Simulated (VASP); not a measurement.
# B2Ru (P4mm) in VASP: relaxation of cell and atoms with PBE

Aim: the relaxation of cell and atoms of B2Ru with PBE.

Everything below comes from runs of VASP 6.6.1. Logs are shortened: lines on timing, memory, paths and dates and some standing lists are left out, and cuts for length are marked.

### 1 The cell of the first run

It takes space group P4mm (No. 99, tetragonal). Conventional cell: a = 2.763 Å, b = 2.763 Å, c = 4.135 Å, α = 90.00°, β = 90.00°, γ = 90.00°. Within 2.5 Å of B (site symmetry 2mm) lie 2 Ru at 1.91 Å and 4 B at 1.95 Å. Within 2.5 Å of Ru (site symmetry 4mm) lie 4 B at 1.91 Å.

The cell was generated, and may not be a known phase.

### 2 Relaxation of cell and atoms, PBE

INCAR reads:

```
SYSTEM = B2Ru
PREC = Accurate
ENCUT = 500
EDIFF = 1E-7
ISMEAR = 0
SIGMA = 0.1
LREAL = .FALSE.
LASPH = .TRUE.
NELM = 120
ALGO = Normal
ISIF = 3
LWAVE = .FALSE.
LCHARG = .FALSE.
GGA = PE
IBRION = 2
NSW = 90
EDIFFG = -0.04
GGA_COMPAT = .FALSE.
NELMIN = 4
```

KPOINTS reads:

```
Automatic mesh
0
G
  6 6 4
  0 0 0
```

POSCAR reads:

```
B2Ru
1.0
    2.7629010200      0.0000000000      0.0000000000
    0.0000000000      2.7629010200      0.0000000000
    0.0000000000      0.0000000000      4.1352040600
B Ru
2 1
Direct
    0.5000000000      0.0000000000      0.0758394200
    0.0000000000      0.5000000000      0.0758394200
    0.0000000000      0.0000000000      0.3940576300
```

Potentials or basis: VASP PAW PBE potentials, release 64 (B, Ru_pv).

Run with:

```sh
$ cat potpaw_PBE.64/B/POTCAR potpaw_PBE.64/Ru_pv/POTCAR > POTCAR
$ mpirun -np 1 vasp_std > vasp.out
```

OUTCAR:

```text
SYSTEM = B2Ru
   PREC = Accurate
   ENCUT = 500
   EDIFF = 1E-7
   ISMEAR = 0
   LREAL = .FALSE.
   LASPH = .TRUE.
   NELM = 120
   ISIF = 3
   GGA = PE
   IBRION = 2
   NSW = 90
   EDIFFG = -0.04
   NELMIN = 4

 ion  position               nearest neighbor table
   1  0.500  0.000  0.076-   3 1.91   3 1.91   2 1.95   2 1.95   2 1.95   2 1.95
   2  0.000  0.500  0.076-   3 1.91   3 1.91   1 1.95   1 1.95   1 1.95   1 1.95
   3  0.000  0.000  0.394-   1 1.91   2 1.91   2 1.91   1 1.91

  LATTYP: Found a simple tetragonal cell.
 ALAT       =     2.7629010200
 C/A-ratio  =     1.4966891793

  Lattice vectors:

 A1 = (   2.7629010200,   0.0000000000,   0.0000000000)
 A2 = (   0.0000000000,   2.7629010200,   0.0000000000)
 A3 = (   0.0000000000,   0.0000000000,   4.1352040600)

Analysis of symmetry for initial positions (statically):
=====================================================================
 Subroutine PRICEL returns:
 Original cell was already a primitive cell.

 Routine SETGRP: Setting up the symmetry group for a
 simple tetragonal supercell.

 Subroutine GETGRP returns: Found  8 space group operations
 (whereof  8 operations were pure point group operations)
 out of a pool of 16 trial point group operations.

The static configuration has the point symmetry C_4v.

Analysis of symmetry for dynamics (positions and initial velocities):
=====================================================================
 Subroutine PRICEL returns:
 Original cell was already a primitive cell.

 Routine SETGRP: Setting up the symmetry group for a
 simple tetragonal supercell.

 Subroutine GETGRP returns: Found  8 space group operations
 (whereof  8 operations were pure point group operations)
 out of a pool of 16 trial point group operations.

The dynamic configuration has the point symmetry C_4v.

 Subroutine INISYM returns: Found  8 space group operations
 (whereof  8 operations are pure point group operations),
 and found     1 'primitive' translations

----------------------------------------------------------------------------------------

                                     Primitive cell

  volume of cell :      31.5666

  direct lattice vectors                    reciprocal lattice vectors
     2.762901020  0.000000000  0.000000000     0.361938409  0.000000000  0.000000000
     0.000000000  2.762901020  0.000000000     0.000000000  0.361938409  0.000000000
     0.000000000  0.000000000  4.135204060     0.000000000  0.000000000  0.241826035

  length of vectors
     2.762901020  2.762901020  4.135204060     0.361938409  0.361938409  0.241826035

  position of ions in fractional coordinates (direct lattice)
     0.500000000  0.000000000  0.075839420
     0.000000000  0.500000000  0.075839420
     0.000000000  0.000000000  0.394057630

  ion indices of the primitive-cell ions
   primitive index   ion index
                 1           1
                 2           2
                 3           3

----------------------------------------------------------------------------------------

 KPOINTS: Automatic mesh

Automatic generation of k-mesh.
 Grid dimensions read from file:
 generate k-points for:    6    6    4

 Generating k-lattice:

  Cartesian coordinates                     Fractional coordinates (reciprocal lattice)
     0.060323068  0.000000000  0.000000000     0.166666667  0.000000000  0.000000000
     0.000000000  0.060323068  0.000000000     0.000000000  0.166666667  0.000000000
     0.000000000  0.000000000  0.060456509     0.000000000  0.000000000  0.250000000

  Length of vectors
     0.060323068  0.060323068  0.060456509

  Shift w.r.t. Gamma in fractional coordinates (k-lattice)
     0.000000000  0.000000000  0.000000000

 Subroutine IBZKPT returns following result:
 ===========================================

 Found     30 irreducible k-points:

 Following reciprocal coordinates:
            Coordinates               Weight
  0.000000  0.000000  0.000000      1.000000
  0.166667  0.000000  0.000000      4.000000
  0.333333  0.000000  0.000000      4.000000
  0.500000  0.000000  0.000000      2.000000
  0.166667  0.166667  0.000000      4.000000
  0.333333  0.166667  0.000000      8.000000
[... 16 lines left out ...]
  0.333333  0.000000  0.500000      4.000000
  0.500000  0.000000  0.500000      2.000000
 [... further k-points ...]
   k-points           NKPTS =     30   k-points in BZ     NKDIM =     30   number of bands    NBANDS=     14
   number of dos      NEDOS =    301   number of ions     NIONS =      3
   total plane-waves  NPLWV =  12000
   dimension x,y,z NGX =    20 NGY =   20 NGZ =   30
   dimension x,y,z NGXF=    40 NGYF=   40 NGZF=   60
   ions per type =               2   1
   NGX,Y,Z   is equivalent  to a cutoff of  12.03, 12.03, 12.06 a.u.
   NGXF,Y,Z  is equivalent  to a cutoff of  24.07, 24.07, 24.12 a.u.
 SYSTEM =  B2Ru
   PREC   = accura    normal or accurate (medium, high low for compatibility)
   ISTART =      0    job   : 0-new  1-cont  2-samecut
   ICHARG =      2    charge: 1-file 2-atom 10-const
   ISPIN  =      1    spin polarized calculation?
   LNONCOLLINEAR =      F non collinear calculations
   LSORBIT =      F    spin-orbit coupling
   LASPH  =      T    aspherical Exc in radial PAW
   ENCUT  =  500.0 eV  36.75 Ry    6.06 a.u.   5.04  5.04  7.54*2*pi/ulx,y,z
   NELM   =    120;   NELMIN=  4; NELMDL= -5     # of ELM steps
   EDIFF  = 0.1E-06   stopping-criterion for ELM
   LREAL  =      F    real-space projection
   EDIFFG = -.4E-01   stopping-criterion for IOM
   NSW    =     90    number of steps for IOM
   IBRION =      2    ionic relax: 0-MD 1-quasi-New 2-CG
   NFREE  =      1    steps in history (QN), initial steepest desc. (CG)
   ISIF   =      3    stress and relaxation
   ISYM   =      2    0-nonsym 1-usesym 2-fastsym
   POTIM  = 0.5000    time-step for ionic-motion
   TEBEG  =    0.0;   TEEND  =   0.0 temperature during run
   PSTRESS=    0.0 pullay stress
   NELECT =      20.0000    total number of electrons
   NUPDOWN=      -1.0000    fix difference up-down
   EMIN   =  10.00;   EMAX   =-10.00  energy-range for DOS
   EFERMI =   0.00;   METHOD = LEGACY
   ISMEAR =     0;   SIGMA  =   0.10  broadening in eV -4-tet -1-fermi 0-gaus
   EFERMI_NEDOS =   21; number of points for ismear=-14 and -15
   IALGO  =     38    algorithm
   IMIX   =      4    mixing-type and parameters
     AMIX     =   0.40;   BMIX     =  1.00
     AMIX_MAG =   1.60;   BMIX_MAG =  1.00
  volume/ion in A,a.u.               =      10.52        71.01
  Fermi-wavevector in a.u.,A,eV,Ry     =   1.406077  2.657099 26.899415  1.977051
  Thomas-Fermi vector in A             =   2.528473
   LORBIT       =      0    0 simple, 1 ext, 2 COOP (PROOUT), +10 PAW based schemes
   GGA     = PE    functional components
   LHFCALC =     F    Hartree Fock is set to
   AEXX    =    0.0000 exact exchange contribution
   IVDW    =     0    specifies the selected vdW correction
   LEPSILON=     F    determine dielectric tensor
   LRPA    =     F    only Hartree local field effects (RPA)
 conjugate gradient relaxation of ions
 non-spin polarized calculation
 Gauss-broadening in eV      SIGMA  =   0.10
  energy-cutoff  :      500.00
  volume of cell :       31.57
 maximum number of plane-waves:       824
   NGX = 11   NGY = 11   NGZ = 15

--------------------------------------- Ionic step        1  -------------------------------------------

 number of electron      19.9999998 magnetization

 Free energy of the ion-electron system (eV)
  ---------------------------------------------------
  ext. energy  EPLUGINS =         0.00000000
  ---------------------------------------------------
  free energy    TOTEN  =       -19.58134965 eV

  energy without entropy =      -19.57502913  energy(sigma->0) =      -19.57818939

------------------------ aborting loop because EDIFF is reached ----------------------------------------

  FORCE on cell =-STRESS in cart. coord.  units (eV):
  Direction    XX          YY          ZZ          XY          YZ          ZX
  --------------------------------------------------------------------------------------
  -------------------------------------------------------------------------------------
  Total        5.9837126      5.9837126      5.8991368      0.0000000      0.0000000      0.0000000
  in kB      303.7062344    303.7062344    299.4135489      0.0000000      0.0000000      0.0000000
  external PRESSURE =     302.2753392 kB  Pullay stress =       0.0000000 kB
[... 92 lines left out ...]
  FREE ENERGIE OF THE ION-ELECTRON SYSTEM (eV)
  ---------------------------------------------------
  free  energy   TOTEN  =       -20.3605152919 eV

  energy  without entropy=      -20.3485417768  energy(sigma->0) =      -20.35452853

[... ionic steps 4 to 20 ...]

--------------------------------------- Ionic step       21  -------------------------------------------

 number of electron      19.9999998 magnetization

------------------------ aborting loop because EDIFF is reached ----------------------------------------

  FORCE on cell =-STRESS in cart. coord.  units (eV):
  Direction    XX          YY          ZZ          XY          YZ          ZX
  --------------------------------------------------------------------------------------
  -------------------------------------------------------------------------------------
  Total        0.1209489      0.1209489      0.0929365      0.0000000      0.0000000      0.0000000
  in kB        7.0733396      7.0733396      5.4351203      0.0000000      0.0000000      0.0000000
  external PRESSURE =       6.5272665 kB  Pullay stress =       0.0000000 kB
[... 22 lines left out ...]
  energy  without entropy=      -21.8805844802  energy(sigma->0) =      -21.88404652

--------------------------------------- Ionic step       22  -------------------------------------------

 number of electron      19.9999998 magnetization

 E-fermi :  10.0124     XC(G=0): -13.0708

 val. band max:       10.0010153725   @ k =   0.3333   0.1667   0.0000
 cond. band min:      10.0945154614   @ k =   0.3333   0.3333   0.0000
 fundamental gap:      0.0935000889
 Fermi energy:        10.0124299711

 k-point     1 :       0.0000    0.0000    0.0000
  band No.  band energies     occupation
      1     -33.3292      2.00000
      2     -32.8432      2.00000
      3     -32.8432      2.00000
      4      -3.6861      2.00000
      5       4.8917      2.00000
      6       5.2230      2.00000
      7       7.3740      2.00000
      8       8.5163      2.00000
      9       8.5163      2.00000
     10       8.7609      2.00000
     11       8.7609      2.00000
     12      10.1109      0.16356
     13      15.6758      0.00000
     14      17.0423      0.00000
[... 425 lines left out ...]
  energy  without entropy=      -21.8807074406  energy(sigma->0) =      -21.88422614

--------------------------------------- Ionic step       23  -------------------------------------------

 number of electron      19.9999999 magnetization

 Free energy of the ion-electron system (eV)
  ---------------------------------------------------
  ext. energy  EPLUGINS =         0.00000000
  ---------------------------------------------------
  free energy    TOTEN  =       -21.88778380 eV

  energy without entropy =      -21.88066300  energy(sigma->0) =      -21.88422340

 E-fermi :   9.9927     XC(G=0): -13.0637

 val. band max:        9.9806829691   @ k =   0.3333   0.1667   0.0000
 cond. band min:      10.0733071840   @ k =   0.3333   0.3333   0.0000
 fundamental gap:      0.0926242149
 Fermi energy:         9.9926544575

 k-point     1 :       0.0000    0.0000    0.0000
  band No.  band energies     occupation
      1     -33.3455      2.00000
      2     -32.8614      2.00000
      3     -32.8614      2.00000
      4      -3.6926      2.00000
      5       4.8794      2.00000
      6       5.2127      2.00000
      7       7.3628      2.00000
      8       8.4992      2.00000
      9       8.4992      2.00000
     10       8.7423      2.00000
     11       8.7423      2.00000
     12      10.0889      0.17337
     13      15.6518      0.00000
     14      17.0202      0.00000
[... 421 lines left out ...]
  FREE ENERGIE OF THE ION-ELECTRON SYSTEM (eV)
  ---------------------------------------------------
  free  energy   TOTEN  =       -21.8877837956 eV

  energy  without entropy=      -21.8806630034  energy(sigma->0) =      -21.88422340

 reached required accuracy - stopping structural energy minimisation
```

It took 5.2 min on 1 thread of Intel Xeon 8481C, shared host; peak memory 0.15 GiB.

Results:

| Property | Result |
| --- | --- |
| Free energy | -21.8878 eV |
| Relaxed volume | 9.16 Å³/atom |
| Relaxed cell | a = 2.830 Å, b = 2.830 Å, c = 3.431 Å, α = 90.00°, β = 90.00°, γ = 90.00° |
| Space group after relaxing (to 0.1 Å) | P4/mmm (No. 123) |
| Energy gained by relaxing | 768.8 meV/atom |
| Ionic steps | 23 |
| Pressure after relaxing | -0.2 GPa |
| Largest force after relaxing | 0.031 eV/Å |
| Band gap on the k mesh | zero (bands 10 and 11 overlap by 2.27 eV) |

Forces on the atoms (eV/Å):
```
B    0.000  0.000  0.016
B    0.000  0.000  0.016
Ru   0.000  0.000 -0.031
```

Stress tensor (GPa, compression positive):
```
-0.19  0.00  0.00
 0.00 -0.19  0.00
 0.00  0.00 -0.27
```

Step by step:
```tsv
step	energy change (eV)	largest force (eV/Å)	pressure (GPa)	volume (Å³)
1	0.0000	7.7143	30.23	31.57
2	1.3960	1.7219	-44.99	41.53
3	-0.7792	0.5580	-17.54	34.42
4	-0.7969	1.0109	-14.17	34.09
5	-0.7996	1.3033	-11.99	33.89
6	-1.2393	1.7007	-8.32	31.13
7	-1.6434	2.0377	57.89	23.58
8	-1.6890	3.0188	10.83	27.44
9	-1.8053	3.2786	28.72	25.47
10	-1.9224	2.7113	29.15	25.21
11	-2.0115	1.3418	32.84	24.82
12	-2.0140	0.9522	34.37	24.72
13	-2.1199	0.7283	25.51	25.26
14	-2.2746	0.2316	3.42	26.91
15	-2.2793	0.1629	-0.17	27.24
16	-2.2793	0.1529	-0.72	27.29
17	-2.2852	0.1261	-0.61	27.31
18	-2.2988	0.0421	-0.14	27.35
19	-2.3037	0.1391	1.21	27.42
20	-2.3061	0.0631	0.59	27.39
21	-2.3062	0.0719	0.65	27.40
22	-2.3064	0.0478	0.14	27.45
23	-2.3064	0.0312	-0.21	27.49
```

Final structure:
```
B Ru
1.0
     2.83026    0.00000    0.00000
     0.00000    2.83026    0.00000
     0.00000    0.00000    3.43135
B Ru
2 1
Direct
  0.50000 0.00000 0.01504
  0.00000 0.50000 0.01504
  0.00000 0.00000 0.51567
```

Caveat: the k points lie up to 0.46 Å⁻¹ apart in the final cell, too coarse for converged energies and pressures of a metal; a cell axis changed by over 15 % at a fixed basis, so the end point is rough.

The gap in the log of VASP goes by the Fermi energy; the results here count the filled bands.